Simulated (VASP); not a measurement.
Given:

```xyz
96
Lattice="14.7922 0.0000 0.0000 -7.3961 12.8104 0.0000 0.0000 0.0000 13.5411" Properties=species:S:1:pos:R:3 pbc="T T T"
Sn     0.0000     0.0000     0.0000
Sn     0.0000     0.0000     6.7705
Sn    -1.8490     3.2026     0.0000
Sn    -1.8490     3.2026     6.7705
Sn    -3.6980     6.4052     0.0000
Sn    -3.6980     6.4052     6.7705
Sn    -5.5471     9.6078     0.0000
Sn    -5.5471     9.6078     6.7705
Sn     3.6980     0.0000     0.0000
Sn     3.6980     0.0000     6.7705
Sn     1.8490     3.2026     0.0000
Sn     1.8490     3.2026     6.7705
Sn     0.0000     6.4052     0.0000
Sn     0.0000     6.4052     6.7705
Sn    -1.8490     9.6078     0.0000
Sn    -1.8490     9.6078     6.7705
Sn     7.3961     0.0000     0.0000
Sn     7.3961     0.0000     6.7705
Sn     5.5471     3.2026     0.0000
Sn     5.5471     3.2026     6.7705
Sn     3.6980     6.4052     0.0000
Sn     1.8490     9.6078     0.0000
Sn     1.8490     9.6078     6.7705
Sn    11.0941     0.0000     0.0000
Sn    11.0941     0.0000     6.7705
Sn     9.2451     3.2026     0.0000
Sn     9.2451     3.2026     6.7705
Sn     7.3961     6.4052     0.0000
Sn     7.3961     6.4052     6.7705
Sn     5.5471     9.6078     0.0000
Sn     5.5471     9.6078     6.7705
S      0.0000     2.1351     1.5887
S      1.8490     1.0675     5.1818
S      0.0000     2.1351     8.3592
S      1.8490     1.0675    11.9524
S     -1.8490     5.3377     1.5887
S      0.0000     4.2701     5.1818
S     -1.8490     5.3377     8.3592
S      0.0000     4.2701    11.9524
S     -3.6980     8.5403     1.5887
S     -1.8490     7.4727     5.1818
S     -3.6980     8.5403     8.3592
S     -1.8490     7.4727    11.9524
S     -5.5471    11.7429     1.5887
S     -3.6980    10.6753     5.1818
S     -5.5471    11.7429     8.3592
S     -3.6980    10.6753    11.9524
S      3.6980     2.1351     1.5887
S      5.5471     1.0675     5.1818
S      3.6980     2.1351     8.3592
S      5.5471     1.0675    11.9524
S      1.8490     5.3377     1.5887
S      3.7027     4.2752     5.1398
S      1.8927     5.3712     8.3468
S      3.6980     4.2701    11.9524
S      0.0000     8.5403     1.5887
S      1.8581     7.4282     5.1573
S      0.0000     8.5403     8.3592
S      1.8490     7.4727    11.9524
S     -1.8490    11.7429     1.5887
S      0.0000    10.6753     5.1818
S     -1.8490    11.7429     8.3592
S      0.0000    10.6753    11.9524
S      7.3961     2.1351     1.5887
S      9.2451     1.0675     5.1818
S      7.3961     2.1351     8.3592
S      9.2451     1.0675    11.9524
S      5.5471     5.3377     1.5887
S      7.3961     4.2701     5.1818
S      5.5177     5.3369     8.4016
S      7.3961     4.2701    11.9524
S      3.6980     8.5403     1.5887
S      5.5732     7.4318     5.1936
S      3.7444     6.3992     6.8017
S      3.6522     8.5787     8.4027
S      5.5471     7.4727    11.9524
S      1.8490    11.7429     1.5887
S      3.6980    10.6753     5.1818
S      1.8490    11.7429     8.3592
S      3.6980    10.6753    11.9524
S     11.0941     2.1351     1.5887
S     12.9431     1.0675     5.1818
S     11.0941     2.1351     8.3592
S     12.9431     1.0675    11.9524
S      9.2451     5.3377     1.5887
S     11.0941     4.2701     5.1818
S      9.2451     5.3377     8.3592
S     11.0941     4.2701    11.9524
S      7.3961     8.5403     1.5887
S      9.2451     7.4727     5.1818
S      7.3961     8.5403     8.3592
S      9.2451     7.4727    11.9524
S      5.5471    11.7429     1.5887
S      7.3961    10.6753     5.1818
S      5.5471    11.7429     8.3592
S      7.3961    10.6753    11.9524
```

All values below come from PBE GGA, VASP's PBE PAW potentials (set 64) (plane waves; VASP). Run with PREC = Normal, LREAL = Auto, ISYM = 0, EDIFF = 1E-5, 400 eV cut-off, 1×1×1 Γ-centred mesh, Gaussian smearing of 0.050 eV, potentials Sn S.

The supercell is sampled at Γ alone, which is coarse: total energies, pressure and levels can be off, energies of defects by several tenths of an eV.

Problem. The ions are relaxed. What does this cell relax into?

Solution. 
```xyz
96
Lattice="14.7922 0.0000 0.0000 -7.3961 12.8104 0.0000 0.0000 0.0000 13.5411" Properties=species:S:1:pos:R:3 pbc="T T T"
Sn     7.3961    12.8100    13.5406
Sn     7.3958    12.8096     6.7712
Sn    12.9429     3.2024    13.5392
Sn    -1.8462     3.2043     6.7767
Sn    -3.6981     6.4054    13.5404
Sn    -3.6965     6.4064     6.7719
Sn    -5.5470     9.6077     0.0007
Sn     9.2430     9.6062     6.7682
Sn    -3.6980    12.8102     0.0011
Sn     3.6984     0.0002     6.7652
Sn     1.8494     3.2031    13.5405
Sn     1.8675     3.2278     6.7683
Sn     0.0006     6.4053    13.5407
Sn     0.0353     6.4103     6.7654
Sn    -1.8489     9.6077     0.0007
Sn    -1.8465     9.6064     6.7646
Sn     0.0002    12.8100    13.5409
Sn    -0.0001    12.8085     6.7693
Sn     5.5468     3.2030    13.5408
Sn     5.5335     3.2264     6.7719
Sn     3.6981     6.4053    13.5410
Sn     1.8494     9.6073     0.0002
Sn     1.8678     9.5757     6.7665
Sn     3.6979    12.8103    13.5401
Sn     3.6983    12.8068     6.7745
Sn     9.2453     3.2024    13.5394
Sn     9.2438     3.2037     6.7773
Sn     7.3955     6.4055    13.5406
Sn     7.3648     6.4098     6.7764
Sn     5.5467     9.6072     0.0000
Sn     5.5312     9.5747     6.7746
S     -0.0003     2.1352     1.4738
S      1.8563     1.0834     5.2951
S      0.0131     2.1503     8.2442
S      1.8495     1.0673    12.0661
S     -1.8489     5.3371     1.4739
S      0.0089     4.2736     5.3059
S     -1.8257     5.3409     8.2426
S      0.0005     4.2705    12.0648
S     -3.6981     8.5399     1.4756
S     -1.8343     7.4706     5.2953
S     -3.6964     8.5457     8.2426
S     -1.8488     7.4731    12.0658
S     -5.5474    11.7429     1.4757
S     -3.6993    10.6751     5.2911
S     -5.5428    11.7418     8.2423
S     -3.6980    10.6753    12.0661
S      3.6980     2.1356     1.4761
S      5.5404     1.0838     5.2956
S      3.6983     2.1394     8.2350
S      5.5467     1.0674    12.0663
S      1.8491     5.3374     1.4752
S      3.7022     4.3858     5.3440
S      1.9549     5.3946     8.2044
S      3.6981     4.2699    12.0655
S      0.0004     8.5400     1.4760
S      1.9393     7.4169     5.3350
S      0.0054     8.5372     8.2347
S      1.8491     7.4726    12.0657
S     -1.8487    11.7430     1.4757
S      0.0090    10.6624     5.2953
S     -1.8529    11.7405     8.2407
S      0.0001    10.6750    12.0660
S      7.3965     2.1355     1.4743
S      9.2490     1.0709     5.3000
S      7.3861     2.1474     8.2458
S      9.2449     1.0672    12.0651
S      5.5473     5.3376     1.4752
S      7.3905     4.2746     5.3107
S      5.4428     5.3917     8.2093
S      7.3955     4.2704    12.0648
S      3.6982     8.5401     1.4757
S      5.4674     7.4188     5.3404
S      3.7011     6.3945     6.7873
S      3.6966     8.4342     8.2114
S      5.5469     7.4728    12.0654
S      1.8493    11.7429     1.4753
S      3.7005    10.6666     5.3035
S      1.8553    11.7246     8.2406
S      3.6980    10.6748    12.0652
S     11.0940     2.1351     1.4748
S     12.9403     1.0709     5.3010
S     11.0948     2.1338     8.2504
S     12.9433     1.0672    12.0650
S      9.2450     5.3371     1.4741
S     11.0951     4.2661     5.3028
S      9.2285     5.3388     8.2470
S     11.0941     4.2703    12.0648
S      7.3958     8.5401     1.4759
S      9.2294     7.4694     5.3007
S      7.3937     8.5380     8.2466
S      9.2449     7.4729    12.0656
S      5.5468    11.7430     1.4749
S      7.3857    10.6613     5.3005
S      5.5401    11.7271     8.2438
S      7.3962    10.6749    12.0658
```

Problem. How much energy does the relaxation gain?

Solution. The energy (σ→0) changes by -49.5 meV/atom, in 14 ionic steps. Much of this gain belongs to the host, so it is not the relaxation energy of the defect. The host starts unrelaxed, and every S plane moves in towards its Sn plane, even in the layer without the defect (one S atom there goes from z = 1.5887 to 1.4757 Å).

```csv
step,E(σ→0) (eV),max force (eV/Å),pressure (GPa),volume (Å³)
1,-414.5805,1.600,-3.76,2565.94
2,-417.7002,1.083,-2.14,2565.94
3,-418.4250,0.770,2.18,2565.94
4,-419.2138,0.571,0.20,2565.94
5,-419.2156,0.564,0.27,2565.94
6,-419.2828,0.343,0.28,2565.94
7,-419.2934,0.273,0.28,2565.94
8,-419.3238,0.115,0.24,2565.94
9,-419.3254,0.110,0.24,2565.94
10,-419.3298,0.066,0.21,2565.94
11,-419.3300,0.069,0.21,2565.94
12,-419.3326,0.035,0.19,2565.94
13,-419.3328,0.033,0.18,2565.94
14,-419.3337,0.017,0.19,2565.94
```

The cell is a supercell with a defect, built from a database entry that may be metastable or hypothetical: S_Sn. The run is not spin-polarised, so no state with unpaired spins was tried.
